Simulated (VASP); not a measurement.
Computed with PBE GGA, VASP's PBE PAW potentials (set 64) (plane waves; VASP 6.6.1).

VASP input:

**INCAR**
```
! general
SYSTEM =Ir
PREC   =Accurate
ENCUT  =480   ! plane-wave cut-off (eV)
LREAL  =.False.   ! projection in real space or not
LASPH  =.True.   ! aspherical one-centre terms

! electronic loop
EDIFF  =1E-7
NELM   =100   ! most electronic steps
ALGO   =Normal
LMAXMIX=6

! smearing
ISMEAR =1
SIGMA  =0.1   ! width (eV)

! functional
GGA    =PE

! ions
ISIF   =2   ! forces and stress, cell fixed

! output
LWAVE  =.False.
LCHARG =.False.
```

File POSCAR:
```
Ir
1
   -0.0193611317     1.9361131713     1.9361131713
    1.9361131713    -0.0193611317     1.9361131713
    1.9167520396     1.9167520396     0.0000000000
Ir
1
Direct
  0.0000000000   0.0000000000   0.0000000000
```

### KPOINTS
```
Automatic mesh
0
Gamma
16 16 16
0 0 0
```

POTCAR, in this order: Ir (PBE.64 set). Program: vasp_std.

Unless said otherwise, spin-orbit coupling is left out, though it shifts the bands of the heavy elements here.

**Question.** What does the run give for the energy per atom (σ→0), band gap (on the k-mesh)?

**Answer.** 
- energy per atom (σ→0) = -852.6 kJ/mol of atoms
- band gap (on the k-mesh) = none (metal, semimetal or under 0.01 eV)

OSZICAR:
```
...
DAV:   6    -0.892497238608E+01    0.47332E+00   -0.10300E+00 11728   0.141E+01    0.582E+00
DAV:   7    -0.884251311300E+01    0.82459E-01   -0.30140E-01 13288   0.711E+00    0.158E+00
DAV:   8    -0.883692438065E+01    0.55887E-02   -0.22164E-03 11008   0.739E-01    0.444E-01
DAV:   9    -0.883633672723E+01    0.58765E-03   -0.59998E-04 13384   0.402E-01    0.127E-02
DAV:  10    -0.883634356560E+01   -0.68384E-05   -0.39302E-06 13520   0.200E-02    0.359E-03
DAV:  11    -0.883634370685E+01   -0.14125E-06   -0.11096E-07 12160   0.403E-03    0.554E-04
DAV:  12    -0.883634363211E+01    0.74740E-07   -0.58673E-09  6224   0.958E-04
   1 F= -.88363436E+01 E0= -.88362998E+01  d E =-.131607E-03
```

The compound is Ir in the fcc structure. This cell was strained or had an atom moved on purpose.
